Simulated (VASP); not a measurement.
# Which face does La expose?, part 3 of 5

Aim: compare the low-index faces of La at one level of theory.

VASP 6.6.1; PBE; plane waves and PAW (La).

So far. Step 3 (The bulk reference, job self-consistent run, k-mesh …): The run ends at a pressure of -0.10 GPa. Step 4 (Surface relaxation, 8 atoms, face La(0001)): The run ended after 5 ionic steps, 0.034 eV below its first step, once the forces on the free atoms met EDIFFG = -0.03.

## (5) Potential and states of the slab, 8 atoms, face La(0001)

A static run writes the electrostatic potential without exchange and correlation (LVHAR), which is flat in the vacuum and gives the level to count from. The dipole correction cancels the field that unlike faces would set up across the vacuum.

Contents of INCAR:

```
SYSTEM = La
PREC = Normal
ENCUT = 320
EDIFF = 1E-06
NELM = 120
ISMEAR = 1
SIGMA = 0.15
LREAL = .FALSE.
ALGO = Fast
GGA = PE
NBANDS = 54
LASPH = .TRUE.
LORBIT = 11
LWAVE = .FALSE.
LCHARG = .TRUE.
KPAR = 4
IDIPOL = 3
LDIPOL = .TRUE.
DIPOL = 0.5 0.5 0.5
LVHAR = .TRUE.
LVACPOTAV = .TRUE.
NEDOS = 1500
```

Contents of POSCAR:

```
La
1.0
    3.7830110689      0.0000000000      0.0000000000
    1.8915055344      3.2761836885      0.0000000000
    0.0000000000      0.0000000000     36.2885365186
La
8
Direct
    0.6666666700      0.6666666700      0.2078369235
    0.0000000000      0.0000000000      0.2883323187
    0.6666666700      0.6666666700      0.3752198115
    0.0000000000      0.0000000000      0.4575436363
    0.6666666700      0.6666666700      0.5424563637
    0.0000000000      0.0000000000      0.6247801885
    0.6666666700      0.6666666700      0.7116676813
    0.0000000000      0.0000000000      0.7921630765
```

Contents of KPOINTS:

```
Automatic mesh
0
Gamma
9 9 1
0 0 0
```

The projector-augmented-wave data sets are La (PBE family, release 64).

Started as:

```
$ mpirun -np 4 vasp_std
```

What it wrote:

```text
[... set-up lines as in an earlier step ...]
 entering main loop
       N       E                     dE             d eps       ncg     rms          rms(c)
DAV:   1     0.121373377782E+04    0.12137E+04   -0.23429E+04  1368   0.141E+03
DAV:   2     0.358129538223E+03   -0.85560E+03   -0.83718E+03  1824   0.422E+02
DAV:   3     0.224254241029E+02   -0.33570E+03   -0.33246E+03  2048   0.290E+02
DAV:   4    -0.293038249656E+02   -0.51729E+02   -0.50520E+02  2364   0.117E+02
DAV:   5    -0.382070827860E+02   -0.89033E+01   -0.86607E+01  2552   0.538E+01    0.855E+00
RMM:   6    -0.510256974897E+02   -0.12819E+02   -0.47675E+01  2111   0.550E+01    0.109E+01
RMM:   7    -0.367164235679E+02    0.14309E+02   -0.15265E+01  1804   0.282E+01    0.547E+00
RMM:   8    -0.362762144160E+02    0.44021E+00   -0.13597E+01  2297   0.136E+01    0.342E+00
RMM:   9    -0.370352531651E+02   -0.75904E+00   -0.12042E+01  2329   0.807E+00    0.185E+00
RMM:  10    -0.372615654833E+02   -0.22631E+00   -0.45844E+00  2310   0.646E+00    0.162E+00
RMM:  11    -0.376936306985E+02   -0.43207E+00   -0.32368E+00  2312   0.523E+00    0.165E+00
RMM:  12    -0.374186837096E+02    0.27495E+00   -0.14721E+00  2320   0.359E+00    0.776E-01
RMM:  13    -0.374899357297E+02   -0.71252E-01   -0.90164E-01  2362   0.202E+00    0.704E-01
RMM:  14    -0.374865434090E+02    0.33923E-02   -0.50434E-01  2319   0.174E+00    0.191E-01
RMM:  15    -0.375322211849E+02   -0.45678E-01   -0.46996E-01  2344   0.136E+00    0.140E-01
RMM:  16    -0.375594890344E+02   -0.27268E-01   -0.27321E-01  2387   0.103E+00    0.194E-01
RMM:  17    -0.375856244045E+02   -0.26135E-01   -0.27260E-01  2406   0.813E-01    0.119E-01
RMM:  18    -0.376031898686E+02   -0.17565E-01   -0.17641E-01  2381   0.743E-01    0.106E-01
RMM:  19    -0.376197127770E+02   -0.16523E-01   -0.17015E-01  2476   0.589E-01    0.377E-02
RMM:  20    -0.376323291129E+02   -0.12616E-01   -0.12409E-01  2571   0.495E-01    0.478E-02
RMM:  21    -0.376444672425E+02   -0.12138E-01   -0.11990E-01  2568   0.436E-01    0.715E-02
RMM:  22    -0.376540128914E+02   -0.95456E-02   -0.91520E-02  2378   0.395E-01    0.113E-01
RMM:  23    -0.376616173155E+02   -0.76044E-02   -0.83811E-02  2332   0.385E-01    0.766E-02
RMM:  24    -0.376675072340E+02   -0.58899E-02   -0.64578E-02  2410   0.348E-01    0.592E-02
RMM:  25    -0.376732310251E+02   -0.57238E-02   -0.58501E-02  2432   0.299E-01    0.661E-02
RMM:  26    -0.376780825726E+02   -0.48515E-02   -0.47133E-02  2017   0.266E-01    0.908E-02
RMM:  27    -0.376822312962E+02   -0.41487E-02   -0.42632E-02  2292   0.257E-01    0.753E-02
RMM:  28    -0.376851085331E+02   -0.28772E-02   -0.34343E-02  2487   0.285E-01    0.139E-02
RMM:  29    -0.376881464761E+02   -0.30379E-02   -0.30231E-02  2354   0.216E-01    0.165E-02
RMM:  30    -0.376906013281E+02   -0.24549E-02   -0.24735E-02  2087   0.193E-01    0.153E-02
[...]
RMM:  42    -0.377034730780E+02   -0.41115E-03   -0.41740E-03  1642   0.810E-02    0.155E-02
RMM:  43    -0.377038448984E+02   -0.37182E-03   -0.37419E-03  1938   0.834E-02    0.425E-03
RMM:  44    -0.377041564449E+02   -0.31155E-03   -0.31424E-03  1776   0.734E-02    0.372E-03
RMM:  45    -0.377044314154E+02   -0.27497E-03   -0.27887E-03  1629   0.674E-02    0.272E-03
RMM:  46    -0.377046638695E+02   -0.23245E-03   -0.23650E-03  1546   0.612E-02    0.413E-03
RMM:  47    -0.377048697955E+02   -0.20593E-03   -0.20914E-03  1526   0.562E-02    0.620E-03
RMM:  48    -0.377050453668E+02   -0.17557E-03   -0.17841E-03  1512   0.524E-02    0.849E-03
RMM:  49    -0.377052031644E+02   -0.15780E-03   -0.15799E-03  1509   0.500E-02    0.568E-03
RMM:  50    -0.377053366063E+02   -0.13344E-03   -0.13512E-03  1509   0.487E-02    0.559E-03
RMM:  51    -0.377054534229E+02   -0.11682E-03   -0.11940E-03  1495   0.449E-02    0.818E-03
RMM:  52    -0.377055555312E+02   -0.10211E-03   -0.10403E-03  1486   0.428E-02    0.101E-02
RMM:  53    -0.377056461353E+02   -0.90604E-04   -0.90835E-04  1489   0.413E-02    0.742E-03
WARNING in EDDRMM: call to ZHEGV failed, returncode =   8  4     39
RMM:  54    -0.377057229860E+02   -0.76851E-04   -0.77527E-04  1484   0.411E-02    0.708E-03
RMM:  55    -0.377057913149E+02   -0.68329E-04   -0.68727E-04  1484   0.389E-02    0.656E-03
RMM:  56    -0.377058492331E+02   -0.57918E-04   -0.58902E-04  1474   0.384E-02    0.708E-03
WARNING in EDDRMM: call to ZHEGV failed, returncode =   8  4     39
RMM:  57    -0.377059008424E+02   -0.51609E-04   -0.52419E-04  1467   0.366E-02    0.764E-03
RMM:  58    -0.377059450708E+02   -0.44228E-04   -0.44846E-04  1469   0.364E-02    0.789E-03
RMM:  59    -0.377059845573E+02   -0.39486E-04   -0.39904E-04  1459   0.355E-02    0.770E-03
WARNING in EDDRMM: call to ZHEGV failed, returncode =   8  4     42
RMM:  60    -0.377060183088E+02   -0.33751E-04   -0.34257E-04  1454   0.357E-02    0.732E-03
WARNING in EDDRMM: call to ZHEGV failed, returncode =   8  4     41
RMM:  61    -0.377060489215E+02   -0.30613E-04   -0.30383E-04  1460   0.361E-02    0.528E-03
RMM:  62    -0.377060752629E+02   -0.26341E-04   -0.26237E-04  1444   0.361E-02    0.450E-03
RMM:  63    -0.377060984705E+02   -0.23208E-04   -0.23527E-04  1426   0.362E-02    0.457E-03
RMM:  64    -0.377061181205E+02   -0.19650E-04   -0.20071E-04  1433   0.361E-02    0.496E-03
RMM:  65    -0.377061356884E+02   -0.17568E-04   -0.17967E-04  1405   0.350E-02    0.525E-03
RMM:  66    -0.377061513974E+02   -0.15709E-04   -0.15921E-04  1412   0.343E-02    0.567E-03
RMM:  67    -0.377061654616E+02   -0.14064E-04   -0.14259E-04  1390   0.318E-02    0.554E-03
RMM:  68    -0.377061776232E+02   -0.12162E-04   -0.12376E-04  1388   0.274E-02    0.556E-03
RMM:  69    -0.377061881956E+02   -0.10572E-04   -0.10756E-04  1359   0.243E-02    0.558E-03
RMM:  70    -0.377061971049E+02   -0.89093E-05   -0.90955E-05  1338   0.219E-02    0.570E-03
RMM:  71    -0.377062051151E+02   -0.80102E-05   -0.80907E-05  1318   0.207E-02    0.568E-03
RMM:  72    -0.377062122651E+02   -0.71500E-05   -0.71552E-05  1310   0.189E-02    0.557E-03
RMM:  73    -0.377062181652E+02   -0.59001E-05   -0.61378E-05  1286   0.174E-02    0.587E-03
RMM:  74    -0.377062233061E+02   -0.51409E-05   -0.54039E-05  1288   0.153E-02    0.629E-03
RMM:  75    -0.377062278760E+02   -0.45699E-05   -0.48600E-05  1245   0.137E-02    0.676E-03
RMM:  76    -0.377062297075E+02   -0.18316E-05   -0.43821E-05  1277   0.148E-02    0.127E-02
RMM:  77    -0.377062332971E+02   -0.35896E-05   -0.37376E-05  1233   0.135E-02    0.134E-02
RMM:  78    -0.377062366640E+02   -0.33669E-05   -0.33602E-05  1214   0.133E-02    0.133E-02
RMM:  79    -0.377062395394E+02   -0.28755E-05   -0.28886E-05  1204   0.130E-02    0.135E-02
RMM:  80    -0.377062418539E+02   -0.23145E-05   -0.24616E-05  1183   0.129E-02    0.133E-02
RMM:  81    -0.377062441878E+02   -0.23339E-05   -0.22152E-05  1175   0.131E-02    0.123E-02
RMM:  82    -0.377062471902E+02   -0.30024E-05   -0.24364E-05  1180   0.129E-02    0.981E-03
RMM:  83    -0.377062489011E+02   -0.17109E-05   -0.15274E-05  1174   0.150E-02    0.916E-03
RMM:  84    -0.377062506396E+02   -0.17386E-05   -0.16264E-05  1163   0.138E-02    0.836E-03
RMM:  85    -0.377062515492E+02   -0.90957E-06   -0.11951E-05  1151   0.162E-02    0.866E-03
RMM:  86    -0.377062522557E+02   -0.70653E-06   -0.11897E-05  1130   0.146E-02    0.104E-02
RMM:  87    -0.377062531372E+02   -0.88146E-06   -0.91862E-06  1104   0.147E-02
 -----------------------------------------------------------------------------
|                                                                             |
|           W    W    AA    RRRRR   N    N  II  N    N   GGGG   !!!           |
|           W    W   A  A   R    R  NN   N  II  NN   N  G    G  !!!           |
|           W    W  A    A  R    R  N N  N  II  N N  N  G       !!!           |
|           W WW W  AAAAAA  RRRRR   N  N N  II  N  N N  G  GGG   !            |
|           WW  WW  A    A  R   R   N   NN  II  N   NN  G    G                |
|           W    W  A    A  R    R  N    N  II  N    N   GGGG   !!!           |
|                                                                             |
|     Did not find any points to average over, which means that no vacuum     |
|     field-free region was found. Please increase the size of  your cell     |
|     in the dimension of the dipole correction to obtain accurate            |
|     workfunction values.                                                    |
|                                                                             |
 -----------------------------------------------------------------------------

   1 F= -.37706253E+02 E0= -.37709943E+02  d E =0.110701E-01
```

Run time: 2 min. Hardware: 4 MPI ranks of Intel Xeon 6975P-C (Granite Rapids), shared host; peak memory 1.2 GiB; 8 min of CPU time.

From OUTCAR (step 5):

```text
   NELECT =      88.0000    total number of electrons

 dipolmoment           0.000000      0.000000      0.000000 electrons x Angstroem

 E-fermi :   4.1995

 k-point     1 :       0.0000    0.0000    0.0000
  band No.  band energies     occupation
    ...
     36       2.0702      2.00000
     37       2.3530      2.00000
     38       2.5047      2.00000
     39       2.5359      2.00000
     40       2.5509      2.00000
     41       4.4178     -0.05917
     42       4.4504     -0.03950
     43       4.8839     -0.00000
     44       5.0650     -0.00000
     45       5.0929     -0.00000
    ...

  Total       -1.3826999     -1.3826999      0.0117490      0.0000000     -0.0000000     -0.0000000
  in kB       -4.9256460     -4.9256460      0.0418539      0.0000000     -0.0000000     -0.0000000
  external PRESSURE =      -3.2698127 kB  Pullay stress =       0.0000000 kB

 POSITION                                       TOTAL-FORCE (eV/Angst)
 -----------------------------------------------------------------------------------
      3.78301      2.18412      7.54210        -0.000000     -0.000000      0.000880
      0.00000      0.00000     10.46316        -0.000000      0.000000     -0.010055
      3.78301      2.18412     13.61618         0.000000      0.000000     -0.005301
      0.00000      0.00000     16.60359        -0.000000      0.000000     -0.019430
      3.78301      2.18412     19.68495         0.000000      0.000000      0.019430
      0.00000      0.00000     22.67236        -0.000000     -0.000000      0.005301
      3.78301      2.18412     25.82538         0.000000     -0.000000      0.010055
      0.00000      0.00000     28.74644         0.000000      0.000000     -0.000880
 -----------------------------------------------------------------------------------
    total drift:                               -0.000103     -0.000059      0.000008

  FREE ENERGIE OF THE ION-ELECTRON SYSTEM (eV)
  ---------------------------------------------------
  free  energy   TOTEN  =       -37.7062531372 eV

  energy  without entropy=      -37.7173231875  energy(sigma->0) =      -37.70994315

 vacuum level on the upper side and lower side of the slab         7.352         7.352

[... 8 parts as in an earlier step ...]

[... 9 further parts left out ...]
```

This step gave:

- electronic cycles: 87
- Fermi energy: 4.199 eV
- dipole moment: 0, 0, 0 e·Å
- vacuum levels: 7.352, 7.352 eV
- work functions of the upper and lower face: 3.153, 3.153 eV

The planar average of the electrostatic potential oscillates, so the rows of the table below give means over windows of 3.06 Å about each position, cut where the curve ends. Its maxima inside the range that stand out by 2 % of the span (Å: eV): 9.0: 0.383, 12.0: 0.949, 15.1: 0.565, 18.1: 0.775, 21.2: 0.565, 24.3: 0.949, 27.3: 0.383. Its minima: 7.5: -19.6, 10.4: -19.4, 13.6: -19.6, 16.6: -19.4, 19.7: -19.4, 22.7: -19.6, 25.9: -19.4, 28.8: -19.6.

Zero at the Fermi level. Table of planar average of the electrostatic potential by height; means over each step:

height (Å), planar average of the electrostatic potential (eV) and a bar from the least value:
```
     1.53        3.2 ##############################
     4.59        2.7 #############################
     7.65       -7.9 
    10.71       -7.6 #
    13.77       -7.7 #
    16.83       -7.6 #
    19.89       -7.7 #
    22.95       -7.6 #
    26.01       -7.6 #
    29.07       -7.7 
    32.13        3.0 #############################
    35.19        3.2 ##############################
```

Density of states in the PAW spheres, an atom over height of the layer and energy from the Fermi level.

Ten even steps from '0' (0.00 states/eV) to '9' (1.02 states/eV), each cell a mean:
```
86766768
98988989
77666677
66555566
66666666
23333332
00000000
00000000
00000000
00000000
00000000
00000000
00000000
00000000
00000000
00000000
00000000
00000000
00000000
00000000
00000000
00000000
```
Columns: height of the layer (Å) from 7.5 to 28.7; rows upwards: energy from the Fermi level (eV) from -7.9 to 0.5.

Valence density in the ca plane at fractional y = 0.000, with atoms of La within 0.2 Å of it. It is the smooth field of the valence electrons, not physical close to the nuclei.

Ten even steps from '0' (0.0 e/Å³) to '9' (1.6 e/Å³), each cell a mean:
```
20000000002696795100000000028958930000000000
10000000001379962000000000014899620000000000
00001110000134421000011100001343200000000000
00011221000001100000112210000111000000000000
00012321000000000000123210000000000000000000
00012221000000000000122210000000000000000000
00001111000012210000011110001122100000000000
00000000000257741000000000013676310000000000
10000000001599994100000000026999820000000000
20000000002792495100000000139816940000000000
```
Columns run along c (16.0 Å, from fractional 0.49 to 0.93 of the cell), rows up along a (3.8 Å). Atoms in or near the plane, at fractional coordinates: La at (0.62, 0.00), La at (0.79, 0.00).

The map of layer states is cut here 0.5 eV above the Fermi level, so it leaves out the states above that.

The vacuum level lies 3.15 eV above the Fermi level at the upper face; both faces agree, as the slab has next to no dipole.

The program found no field-free point at its default tolerance, but its printed level agrees with the flat part of the planar average.

On this mesh the fine structure of the density of states is sampling noise, and high empty states may be cut by the number of bands.

(Continued in part 4 of 5.)

[Lines on the potential files, build, host, timing and source positions are cut from VASP's logs without a mark.]

[Logs are printed without paths, hosts, clocks, repeated set-up lines and the standing remarks that a program may print on its own settings, such as how far it seeks lower states.]

[Hosts, paths, dates, database ids (printed as entryN), source tags and the programs' standing remarks are cut or masked in the printed files.]

[Runs that stopped without an error message from VASP are left out.]

[In band tables of VASP the shares of atoms and orbitals are scaled to a sum of 1 inside the atoms' spheres.]
